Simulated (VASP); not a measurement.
Wanted: the native input for a VASP 6.6.1 run.

| Property | Result |
| --- | --- |
| Task | single point |
| Functional | PBE |
| Potentials or basis | VASP PAW PBE potentials, release 64 (Al, Si, C, Mg) |
| Cutoff | 520 eV |
| k mesh | 5 × 5 × 3 |
| Occupations | fermi-dirac, width 0.1 eV |
| Spin | no spin polarisation |
| Dipole correction | no |
| Further INCAR settings | ALGO = Fast; EDIFF = 1e-07; NBANDS = 16 |

The structure of MgAl2SiC (a cell with a defect) lies in POSCAR:

```
MgAl2SiC
1.0
    3.4868910000      0.0263000000      0.0333470000
   -1.7206690000      2.9964430000      0.0432040000
    0.0574410000      0.1190970000      5.8031580000
Al Si C Mg
2 1 1 1
Direct
    0.3321471931      0.7052437222      0.2958505589
    0.7282383007      0.4001473781      0.5637717377
    0.2882830547      0.6626967227      0.7950091098
    0.6652948518      0.3808103399      0.2544335141
    0.9449153698      0.9517109809      1.0359792351
```

The cell was built by a generator and needn't be a form met in nature.

One way to write it, as run:

INCAR

```
ALGO = Fast
EDIFF = 1E-7
ENCUT = 520
GGA = PE
ISIF = 2
ISMEAR = -1
LASPH = T
LCHARG = F
LREAL = F
LWAVE = F
NBANDS = 16
NELM = 100
PREC = Accurate
SIGMA = 0.1
```

KPOINTS

```
k-points
0
Gamma
  5 5 3
```

Potentials or basis: VASP PAW PBE potentials, release 64 (Al, Si, C, Mg).

Launch:

```sh
$ cat potpaw_PBE.64/Al/POTCAR potpaw_PBE.64/Si/POTCAR potpaw_PBE.64/C/POTCAR potpaw_PBE.64/Mg/POTCAR > POTCAR
$ mpirun -np 1 vasp_std > vasp.out
```

It gave:

```
Pressure               : 36.9 GPa
Largest force          : 5.098 eV/Å
Band gap on the k mesh : none (metal or under the smearing width)
```

Caveat: the k mesh is coarse (spacing up to 0.42 Å⁻¹), so the values aren't converged; the pressure on the cell as given is tens of GPa.

It took 37 s on 1 thread of Intel(R) Xeon(R) Platinum 8488C (Sapphire Rapids) (shared host), peak memory 0.21 GiB.
